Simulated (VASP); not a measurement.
OSZICAR of a VASP run on Ni$_{3}$Fe (L1_2):

OSZICAR:
```
       N       E                     dE             d eps       ncg     rms          rms(c)
DAV:   1     0.256722110080E+03    0.25672E+03   -0.17416E+04  3784   0.208E+03
DAV:   2    -0.820912959475E+00   -0.25754E+03   -0.24768E+03  3640   0.359E+02
DAV:   3    -0.142368035481E+02   -0.13416E+02   -0.12752E+02  3734   0.115E+02
DAV:   4    -0.144193652507E+02   -0.18256E+00   -0.18191E+00  3948   0.138E+01
DAV:   5    -0.144249704404E+02   -0.56052E-02   -0.56049E-02  5058   0.193E+00    0.193E+01
DAV:   6    -0.125786537710E+02    0.18463E+01   -0.28589E+01  3884   0.865E+01    0.199E+01
DAV:   7    -0.152323422074E+02   -0.26537E+01   -0.20963E+01  4228   0.116E+02    0.250E+01
DAV:   8    -0.111187482463E+02    0.41136E+01   -0.12265E+01  4584   0.517E+01    0.581E+00
DAV:   9    -0.112252830170E+02   -0.10653E+00   -0.53300E-01  4236   0.884E+00    0.301E+00
DAV:  10    -0.111923225635E+02    0.32960E-01   -0.95633E-02  5282   0.746E+00    0.117E+00
DAV:  11    -0.111946789064E+02   -0.23563E-02   -0.33350E-02  5724   0.200E+00    0.996E-01
DAV:  12    -0.111954446647E+02   -0.76576E-03   -0.45348E-03  4720   0.190E+00    0.264E-01
DAV:  13    -0.111956720012E+02   -0.22734E-03   -0.18868E-03  5480   0.708E-01    0.847E-02
DAV:  14    -0.111957584180E+02   -0.86417E-04   -0.27868E-04  4600   0.191E-01    0.145E-01
DAV:  15    -0.111957265517E+02    0.31866E-04   -0.84862E-05  4722   0.244E-01    0.403E-02
DAV:  16    -0.111957311058E+02   -0.45540E-05   -0.17418E-05  4998   0.455E-02    0.275E-02
DAV:  17    -0.111957285941E+02    0.25116E-05   -0.24155E-06  2320   0.407E-02    0.536E-03
DAV:  18    -0.111957281123E+02    0.48182E-06   -0.13798E-06  2234   0.128E-02
   1 F= -.11195728E+02 E0= -.11196448E+02  d E =-.111957E+02  mag=     4.4710
       N       E                     dE             d eps       ncg     rms          rms(c)
DAV:   1    -0.418650885429E+02   -0.30669E+02   -0.38327E+02  3640   0.308E+02    0.538E+01
DAV:   2    -0.418908827604E+02   -0.25794E-01   -0.25245E+02  4386   0.229E+02    0.567E+01
DAV:   3    -0.305086466079E+02    0.11382E+02   -0.13671E+02  4940   0.221E+02    0.439E+01
DAV:   4    -0.112014131931E+02    0.19307E+02   -0.82067E+01  4848   0.533E+01    0.181E+01
DAV:   5    -0.112391084434E+02   -0.37695E-01   -0.15245E+00  3836   0.133E+01    0.174E+01
DAV:   6    -0.116583773703E+02   -0.41927E+00   -0.11430E+00  4664   0.199E+01    0.104E+01
DAV:   7    -0.108580861941E+02    0.80029E+00   -0.13441E+00  5174   0.241E+01    0.109E+01
DAV:   8    -0.111417770900E+02   -0.28369E+00   -0.29179E-01  4774   0.758E+00    0.951E+00
DAV:   9    -0.112447718236E+02   -0.10299E+00   -0.26541E-01  4950   0.129E+01    0.381E+00
DAV:  10    -0.112961349317E+02   -0.51363E-01   -0.72393E-02  4702   0.274E+00    0.213E+00
DAV:  11    -0.113191223476E+02   -0.22987E-01   -0.14204E-02  4630   0.158E+00    0.105E+00
DAV:  12    -0.113205084340E+02   -0.13861E-02   -0.57261E-03  4974   0.175E+00    0.484E-01
DAV:  13    -0.113212153136E+02   -0.70688E-03   -0.10206E-03  4604   0.766E-01    0.411E-01
DAV:  14    -0.113223455875E+02   -0.11303E-02   -0.57292E-04  4804   0.307E-01    0.162E-01
DAV:  15    -0.113224919577E+02   -0.14637E-03   -0.71613E-05  4696   0.871E-02    0.999E-02
DAV:  16    -0.113225314133E+02   -0.39456E-04   -0.16435E-05  4820   0.863E-02    0.485E-02
DAV:  17    -0.113225508702E+02   -0.19457E-04   -0.12893E-05  4996   0.518E-02    0.132E-02
DAV:  18    -0.113225530230E+02   -0.21528E-05   -0.19004E-06  2384   0.174E-02    0.581E-03
DAV:  19    -0.113225536679E+02   -0.64494E-06   -0.47017E-07  1868   0.158E-02
   2 F= -.11322554E+02 E0= -.11321720E+02  d E =-.126826E+00  mag=     4.9431
       N       E                     dE             d eps       ncg     rms          rms(c)
DAV:   1    -0.191821922538E+02   -0.78596E+01   -0.82876E+01  3658   0.117E+02    0.285E+01
DAV:   2    -0.483017903449E+02   -0.29120E+02   -0.15260E+02  4430   0.295E+02    0.609E+01
DAV:   3    -0.123838256759E+02    0.35918E+02   -0.13311E+02  3878   0.982E+01    0.126E+01
DAV:   4    -0.115910592251E+02    0.79277E+00   -0.10387E+01  4318   0.574E+01    0.151E+01
DAV:   5    -0.115093670911E+02    0.81692E-01   -0.16624E+00  3846   0.210E+01    0.835E+00
DAV:   6    -0.116548596992E+02   -0.14549E+00   -0.21412E-01  5580   0.744E+00    0.702E+00
DAV:   7    -0.115846694572E+02    0.70190E-01   -0.15863E-01  5106   0.103E+01    0.300E+00
DAV:   8    -0.115829518219E+02    0.17176E-02   -0.48602E-01  4986   0.147E+01    0.409E+00
DAV:   9    -0.115364374496E+02    0.46514E-01   -0.12591E-01  4866   0.877E+00    0.123E+00
DAV:  10    -0.115367975892E+02   -0.36014E-03   -0.28304E-02  4938   0.188E+00    0.444E-01
DAV:  11    -0.115368506868E+02   -0.53098E-04   -0.11083E-03  3792   0.400E-01    0.285E-01
DAV:  12    -0.115366869979E+02    0.16369E-03   -0.27243E-04  4948   0.383E-01    0.142E-01
DAV:  13    -0.115366363741E+02    0.50624E-04   -0.25335E-04  5628   0.311E-01    0.262E-02
DAV:  14    -0.115366353411E+02    0.10331E-05   -0.27874E-05  3680   0.526E-02    0.188E-02
DAV:  15    -0.115366343084E+02    0.10326E-05   -0.10589E-06  1896   0.193E-02    0.196E-02
DAV:  16    -0.115366341162E+02    0.19224E-06   -0.12956E-06  1866   0.290E-02
   3 F= -.11536634E+02 E0= -.11536547E+02  d E =-.340906E+00  mag=     4.7367
```

Question: Which electronic solver shows in the log?

Answer: It is blocked Davidson (ALGO = Normal, or the opening steps of other solvers). The INCAR had ALGO = Normal.

Question: How was spin treated?

Answer: Collinear spin (ISPIN = 2): the summary line carries one mag value, 4.74 μB in the cell.

Question: Can the final energy be trusted as converged?

Answer: The run converged. It stopped with EDIFF = 1E-6, NELM = 100, NSW = 60 and EDIFFG = -0.02 after 3 ionic steps (vdW-DF2, plane waves, VASP's PBE PAW potentials (set 64)). Energy and stress use the plane-wave basis of the starting cell.

The compound is Ni3Fe in the L1_2 structure. This run relaxes it. Symmetry was kept, so distortions that lower it aren't found. The start is a compressed cell with a = 3.49 Å, which relaxes to 3.63 Å.
